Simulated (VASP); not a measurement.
Input:

```xyz
3
Lattice="1.8359 -3.1800 0.0000 1.8359 3.1800 0.0000 0.0000 0.0000 6.2186" Properties=species:S:1:pos:R:3 pbc="T T T"
Sn     0.0000     0.0000     0.0000
S      1.8359     1.0600     1.4614
S      1.8359    -1.0600     4.7572
```

These are r2SCAN meta-GGA, VASP's PBE PAW potentials (set 64) (plane waves; VASP) values and carry that method's errors. No dispersion correction was added, though the spacing between the layers and its response to pressure depend on dispersion. Run with 480 eV cut-off, 6×6×4 Γ-centred mesh, Gaussian smearing of 0.050 eV, potentials Sn_d S.

Each relaxation starts from this cell; other phases were not tried.

**Question.** The cell is relaxed at 1 GPa. What happens?

**Answer.** The volume per atom goes from 24.20 to 23.07 Å³ (-4.7 %), and the cell becomes a = 3.659 Å, b = 3.659 Å, c = 5.967 Å, α = 90.00°, β = 90.00°, γ = 120.00°, space group P-3m1. The gap on the mesh goes from 1.94 to 1.84 eV.

Failed runs are left out, and for metals the shear rows, which the mesh's noise covers.

The compound is SnS2 in the 1T layered structure.
